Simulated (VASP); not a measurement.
Calculation: HSE06 screened hybrid, VASP's PBE PAW potentials (set 64) (plane waves; VASP).

VASP ran on this input.

File KPOINTS:
```
Automatic mesh
0
Gamma
1 1 1
0 0 0
```

**POSCAR**
```
In32P33
1
   11.9995217332     0.0000000000     0.0000000000
    0.0000000000    11.9995217332     0.0000000000
    0.0000000000     0.0000000000    11.9995217332
In P
32 33
Direct
  0.4982888105   0.9974407318   0.9952486216
  0.7520299353   0.2517065658   0.9955142052
  0.7526103562   0.9974452978   0.2504689304
  0.9995281208   0.9994338220   0.9996653535
  0.2464319699   0.2508927498   0.9945601808
  0.4982099619   0.5029211166   0.9946154881
  0.7505667774   0.7499702754   0.9996246064
  0.2467974847   0.0061222096   0.2472109825
  0.5038681002   0.2459500666   0.2226269835
  0.7431556305   0.5029419055   0.2470501791
  0.5009862330   0.9986410062   0.5011554111
  0.7509944239   0.2482746366   0.5014312269
  0.7487792267   0.0010347836   0.7489264926
  0.0015713138   0.5013542070   0.0014888230
  0.2485234293   0.7482191515   0.0015580411
  0.9943816585   0.2518807436   0.2468289388
  0.2558385952   0.4943367131   0.2554776326
  0.4981430270   0.7556113182   0.2468923076
  0.9955594575   0.9978764423   0.4981037783
  0.2227838403   0.2458228523   0.5037601365
  0.5041291515   0.5269175137   0.5035448075
  0.7521228935   0.7543481233   0.4981269863
  0.2506499203   0.9970073205   0.7525734168
  0.5012069693   0.2487428219   0.7511018047
  0.7528455131   0.4992132487   0.7523510538
  0.0014498867   0.7483517197   0.2483464489
  0.9946254333   0.5030799242   0.4982958911
  0.2466088294   0.7551098032   0.4987845363
  0.9959256489   0.2515401580   0.7518570667
  0.2474515650   0.5025684147   0.7434576522
  0.4986239860   0.7537338529   0.7517294572
  0.9997721981   0.7502336639   0.7505087952
  0.6323612216   0.1173279476   0.1158302799
  0.8707714749   0.3778787760   0.1239043523
  0.8739595624   0.1255721794   0.3738141102
  0.1215351634   0.1297538265   0.1222035354
  0.3729004069   0.3764228319   0.1175228484
  0.6195192158   0.6280579170   0.1220092698
  0.8762835736   0.8734547327   0.1245046204
  0.3813892067   0.1352482337   0.3813433162
  0.6146107339   0.3679373557   0.3815173295
  0.8710934378   0.6259350857   0.3719267445
  0.6239331188   0.1255083560   0.6242126785
  0.8741034868   0.3757579949   0.6242104393
  0.8747388926   0.1238684579   0.8745002009
  0.1293163566   0.6205819867   0.1291862207
  0.3719577380   0.8789074845   0.1238071856
  0.1178225515   0.3768714322   0.3730206890
  0.3730947974   0.6322211913   0.3732100978
  0.6244549625   0.8760438972   0.3738472957
  0.1162394845   0.1172186672   0.6322855341
  0.3816935766   0.3684092289   0.6145000713
  0.6327012843   0.6335275173   0.6321193221
  0.8747128642   0.8753120741   0.6261803212
  0.3739537042   0.1253088177   0.8739326793
  0.6244381389   0.3760856302   0.8739247940
  0.8764317504   0.6251423615   0.8763652863
  0.1238243525   0.8786165266   0.3721961928
  0.1219655577   0.6276126825   0.6203010515
  0.3739981559   0.8755786207   0.6245092381
  0.1240802985   0.3776825561   0.8709486903
  0.3722085670   0.6258727875   0.8709572571
  0.6263075684   0.8748702208   0.8743430847
  0.1246570840   0.8734653468   0.8765381773
  0.4439153638   0.3058761154   0.4438578497
```

### INCAR
```
AEXX = 0.25
ALGO = Normal
EDIFF = 1E-5
ENCUT = 400
GGA = PE
HFSCREEN = 0.2
ISIF = 0
ISMEAR = 0
ISPIN = 2
ISYM = 0
LASPH = .TRUE.
LCHARG = .FALSE.
LHFCALC = .TRUE.
LMAXMIX = 4
LORBIT = 10
LREAL = Auto
LWAVE = .FALSE.
MAGMOM = 65*0.0154
NELM = 50
NELMIN = 4
NUPDOWN = 1
PREC = Normal
PRECFOCK = Fast
SIGMA = 0.05
SYSTEM = In32P33
```

POTCAR, in this order: In P (PBE.64 set). Program: vasp_gam. Read from the step before: WAVECAR.

The resulting files:

File OUTCAR:
```
 ion  position               nearest neighbor table
   1  0.498  0.997  0.995-  63 2.57  55 2.59  47 2.59  33 2.60
   2  0.752  0.252  0.996-  45 2.57  34 2.59  56 2.59  33 2.60
   3  0.753  0.997  0.250-  35 2.58  50 2.58  39 2.59  33 2.60
   4  1.000  0.999  1.000-  39 2.59  64 2.59  45 2.59  36 2.60
   5  0.246  0.251  0.995-  61 2.58  36 2.59  55 2.59  37 2.60
   6  0.498  0.503  0.995-  62 2.58  56 2.59  38 2.59  37 2.60
   7  0.751  0.750  1.000-  57 2.59  39 2.59  63 2.59  38 2.60
   8  0.247  0.006  0.247-  36 2.59  58 2.60  47 2.60  40 2.76
   9  0.504  0.246  0.223-  33 2.53  37 2.55  41 2.75  40 2.75  65 2.84
  10  0.743  0.503  0.247-  38 2.59  42 2.60  34 2.60  41 2.76
  11  0.501  0.999  0.501-  43 2.58  50 2.59  60 2.59  40 2.61
  12  0.751  0.248  0.501-  43 2.58  35 2.59  44 2.59  41 2.61
  13  0.749  0.001  0.749-  43 2.59  63 2.59  45 2.59  54 2.59
  14  0.002  0.501  0.001-  57 2.59  46 2.60  34 2.61  61 2.61
  15  0.249  0.748  0.002-  64 2.59  46 2.60  47 2.61  62 2.61
  16  0.994  0.252  0.247-  34 2.58  35 2.59  36 2.59  48 2.60
  17  0.256  0.494  0.255-  49 2.59  37 2.59  48 2.59  46 2.63
  18  0.498  0.756  0.247-  47 2.58  50 2.59  38 2.59  49 2.60
  19  0.996  0.998  0.498-  54 2.57  58 2.59  35 2.59  51 2.60
  20  0.223  0.246  0.504-  51 2.53  48 2.55  40 2.75  52 2.75  65 2.84
  21  0.504  0.527  0.504-  53 2.53  49 2.55  41 2.75  52 2.75  65 2.84
  22  0.752  0.754  0.498-  54 2.58  50 2.59  42 2.59  53 2.60
  23  0.251  0.997  0.753-  60 2.58  55 2.58  64 2.59  51 2.60
  24  0.501  0.249  0.751-  43 2.58  56 2.59  55 2.59  52 2.61
  25  0.753  0.499  0.752-  44 2.58  56 2.59  57 2.59  53 2.60
  26  0.001  0.748  0.248-  39 2.59  46 2.60  42 2.61  58 2.61
  27  0.995  0.503  0.498-  42 2.58  44 2.59  59 2.59  48 2.60
  28  0.247  0.755  0.499-  58 2.58  60 2.59  59 2.59  49 2.60
  29  0.996  0.252  0.752-  45 2.57  61 2.59  44 2.59  51 2.60
  30  0.247  0.503  0.743-  59 2.59  62 2.60  61 2.60  52 2.75
  31  0.499  0.754  0.752-  63 2.57  62 2.59  60 2.59  53 2.59
  32  1.000  0.750  0.751-  64 2.59  57 2.59  54 2.59  59 2.60
  33  0.632  0.117  0.116-   9 2.53   2 2.60   1 2.60   3 2.60
  34  0.871  0.378  0.124-  16 2.58   2 2.59  10 2.60  14 2.61
  35  0.874  0.126  0.374-   3 2.58  12 2.59  19 2.59  16 2.59
  36  0.122  0.130  0.122-   5 2.59   8 2.59  16 2.59   4 2.60
  37  0.373  0.376  0.118-   9 2.55  17 2.59   6 2.60   5 2.60
  38  0.620  0.628  0.122-  10 2.59  18 2.59   6 2.59   7 2.60
  39  0.876  0.873  0.125-   3 2.59   4 2.59   7 2.59  26 2.59
  40  0.381  0.135  0.381-  65 2.31  11 2.61  20 2.75   9 2.75   8 2.76
  41  0.615  0.368  0.382-  65 2.30  12 2.61  21 2.75   9 2.75  10 2.76
  42  0.871  0.626  0.372-  27 2.58  22 2.59  10 2.60  26 2.61
  43  0.624  0.126  0.624-  12 2.58  24 2.58  11 2.58  13 2.59
  44  0.874  0.376  0.624-  25 2.58  12 2.59  29 2.59  27 2.59
  45  0.875  0.124  0.875-  29 2.57   2 2.57   4 2.59  13 2.59
  46  0.129  0.621  0.129-  15 2.60  14 2.60  26 2.60  17 2.63
  47  0.372  0.879  0.124-  18 2.58   1 2.59   8 2.60  15 2.61
  48  0.118  0.377  0.373-  20 2.55  17 2.59  16 2.60  27 2.60
  49  0.373  0.632  0.373-  21 2.55  17 2.59  18 2.60  28 2.60
  50  0.624  0.876  0.374-   3 2.58  11 2.59  22 2.59  18 2.59
  51  0.116  0.117  0.632-  20 2.53  19 2.60  29 2.60  23 2.60
  52  0.382  0.368  0.615-  65 2.31  24 2.61  21 2.75  20 2.75  30 2.75
  53  0.633  0.634  0.632-  21 2.53  31 2.59  22 2.60  25 2.60
  54  0.875  0.875  0.626-  19 2.57  22 2.58  13 2.59  32 2.59
  55  0.374  0.125  0.874-  23 2.58  24 2.59   1 2.59   5 2.59
  56  0.624  0.376  0.874-  25 2.59  24 2.59   2 2.59   6 2.59
  57  0.876  0.625  0.876-  25 2.59   7 2.59  14 2.59  32 2.59
  58  0.124  0.879  0.372-  28 2.58  19 2.59   8 2.60  26 2.61
  59  0.122  0.628  0.620-  30 2.59  28 2.59  27 2.59  32 2.60
  60  0.374  0.876  0.625-  23 2.58  11 2.59  28 2.59  31 2.59
  61  0.124  0.378  0.871-   5 2.58  29 2.59  30 2.60  14 2.61
  62  0.372  0.626  0.871-   6 2.58  31 2.59  30 2.60  15 2.61
  63  0.626  0.875  0.874-  31 2.57   1 2.57  13 2.59   7 2.59
  64  0.125  0.873  0.877-  23 2.59  15 2.59  32 2.59   4 2.59
  65  0.444  0.306  0.444-  41 2.30  52 2.31  40 2.31  21 2.84  20 2.84   9 2.84
 Subroutine IBZKPT returns following result:
 Found      1 irreducible k-points:

 Following reciprocal coordinates:
            Coordinates               Weight
  0.000000  0.000000  0.000000      1.000000
 Subroutine IBZKPT_HF returns following result:
   k-points           NKPTS =      1   k-points in BZ     NKDIM =      1   number of bands    NBANDS=    164
   number of dos      NEDOS =    301   number of ions     NIONS =     65
...
```

### OSZICAR
```
       N       E                     dE             d eps       ncg     rms          rms(c)
DAV:   1    -0.319340532199E+03   -0.31934E+03   -0.15092E+01   656   0.709E+00    0.124E+01
DAV:   2    -0.319503923577E+03   -0.16339E+00   -0.74523E-01   764   0.137E+00    0.846E+00
DAV:   3    -0.319468493388E+03    0.35430E-01   -0.31233E-02   784   0.303E-01    0.495E+00
DAV:   4    -0.319451226492E+03    0.17267E-01   -0.11212E-02   752   0.163E-01    0.273E+00
DAV:   5    -0.319445280366E+03    0.59461E-02   -0.42449E-03   748   0.933E-02    0.145E+00
DAV:   6    -0.319443134577E+03    0.21458E-02   -0.10040E-03   724   0.484E-02    0.771E-01
DAV:   7    -0.319442341859E+03    0.79272E-03   -0.30656E-04   724   0.286E-02    0.403E-01
DAV:   8    -0.319442063257E+03    0.27860E-03   -0.11176E-04   720   0.180E-02    0.205E-01
DAV:   9    -0.319441970663E+03    0.92594E-04   -0.39808E-05   564   0.110E-02    0.104E-01
DAV:  10    -0.319441942339E+03    0.28324E-04   -0.17042E-05   444   0.779E-03    0.502E-02
DAV:  11    -0.319441935235E+03    0.71044E-05   -0.79794E-06   420   0.516E-03
   1 F= -.31944194E+03 E0= -.31944194E+03  d E =-.398911E-11  mag=     1.0000
```

### OUTCAR
```
------------------------ aborting loop because EDIFF is reached ----------------------------------------
  volume of cell :     1727.79
      direct lattice vectors                 reciprocal lattice vectors
    11.999521733  0.000000000  0.000000000     0.083336655  0.000000000  0.000000000
     0.000000000 11.999521733  0.000000000     0.000000000  0.083336655  0.000000000
     0.000000000  0.000000000 11.999521733     0.000000000  0.000000000  0.083336655
  FREE ENERGIE OF THE ION-ELECTRON SYSTEM (eV)
  ---------------------------------------------------
  free  energy   TOTEN  =      -319.4419352351 eV

  energy  without entropy=     -319.4419352351  energy(sigma->0) =     -319.44193524

  exchange ACFDT corr.  =         0.00000000  see jH, gK, PRB 81, 115126

 total charge

# of ion       s       p       d       tot
------------------------------------------
    1        1.183   1.443   0.244   2.870
    2        1.183   1.444   0.244   2.871
    3        1.181   1.432   0.242   2.855
    4        1.181   1.421   0.239   2.841
    5        1.181   1.433   0.242   2.857
    6        1.182   1.434   0.242   2.858
    7        1.181   1.420   0.239   2.840
    8        1.213   1.313   0.211   2.737
    9        1.219   1.334   0.234   2.787
   10        1.213   1.312   0.210   2.735
   11        1.190   1.424   0.239   2.853
   12        1.190   1.425   0.239   2.855
   13        1.187   1.427   0.239   2.853
   14        1.183   1.403   0.233   2.819
   15        1.183   1.404   0.234   2.821
   16        1.182   1.435   0.243   2.859
   17        1.173   1.388   0.238   2.799
   18        1.182   1.435   0.242   2.859
   19        1.183   1.444   0.244   2.872
   20        1.219   1.333   0.234   2.787
   21        1.219   1.335   0.234   2.789
   22        1.183   1.443   0.244   2.870
   23        1.181   1.432   0.242   2.855
   24        1.190   1.424   0.239   2.853
   25        1.181   1.432   0.242   2.855
   26        1.183   1.404   0.233   2.821
   27        1.181   1.434   0.242   2.857
   28        1.181   1.434   0.242   2.857
   29        1.183   1.444   0.244   2.871
   30        1.213   1.315   0.211   2.739
   31        1.183   1.445   0.244   2.873
   32        1.180   1.420   0.239   2.839
   33        1.033   1.486   0.000   2.519
   34        1.031   1.476   0.000   2.507
   35        1.027   1.488   0.000   2.515
   36        1.028   1.483   0.000   2.512
   37        1.030   1.485   0.000   2.515
   38        1.028   1.483   0.000   2.511
   39        1.027   1.487   0.000   2.513
   40        1.046   1.428   0.000   2.473
   41        1.046   1.428   0.000   2.473
   42        1.031   1.476   0.000   2.507
   43        1.027   1.487   0.000   2.514
   44        1.027   1.487   0.000   2.515
   45        1.027   1.489   0.000   2.516
   46        1.030   1.477   0.000   2.507
   47        1.031   1.476   0.000   2.508
   48        1.030   1.485   0.000   2.515
   49        1.030   1.485   0.000   2.515
   50        1.027   1.488   0.000   2.515
   51        1.033   1.486   0.000   2.520
   52        1.046   1.428   0.000   2.473
   53        1.033   1.487   0.000   2.520
   54        1.027   1.489   0.000   2.516
   55        1.027   1.487   0.000   2.515
   56        1.027   1.487   0.000   2.515
   57        1.027   1.487   0.000   2.513
   58        1.031   1.476   0.000   2.507
   59        1.028   1.484   0.000   2.512
   60        1.027   1.488   0.000   2.515
   61        1.031   1.476   0.000   2.507
   62        1.031   1.476   0.000   2.507
   63        1.027   1.490   0.000   2.517
   64        1.027   1.486   0.000   2.513
   65        1.139   1.311   0.000   2.450
--------------------------------------------------
tot         72.170  93.701   7.590 173.461

 magnetization (x)

# of ion       s       p       d       tot
------------------------------------------
    1        0.014   0.001  -0.000   0.014
    2        0.013   0.001  -0.000   0.014
    3        0.013   0.000  -0.000   0.013
    4        0.011  -0.000  -0.000   0.010
    5        0.012  -0.000  -0.000   0.011
    6        0.012  -0.000  -0.000   0.011
    7        0.011  -0.000  -0.000   0.010
    8        0.010  -0.001  -0.000   0.009
    9        0.025   0.003   0.003   0.031
   10        0.010  -0.001  -0.000   0.009
   11        0.008  -0.000  -0.000   0.008
   12        0.008  -0.000  -0.000   0.008
   13        0.011  -0.000  -0.000   0.011
   14        0.013  -0.000  -0.000   0.013
   15        0.013  -0.000  -0.000   0.013
   16        0.012  -0.000  -0.000   0.011
   17        0.017   0.001  -0.000   0.018
   18        0.012  -0.000  -0.000   0.011
   19        0.014   0.001  -0.000   0.014
   20        0.025   0.003   0.003   0.031
...
```
(Selected blocks of OUTCAR.)

The supercell is sampled at Γ alone, which is coarse: total energies, pressure and levels can be off, energies of defects by several tenths of an eV.

The cell is a supercell with a defect, built from InP (zinc blende): P_i. The cell's shape comes from a PBE relaxation.
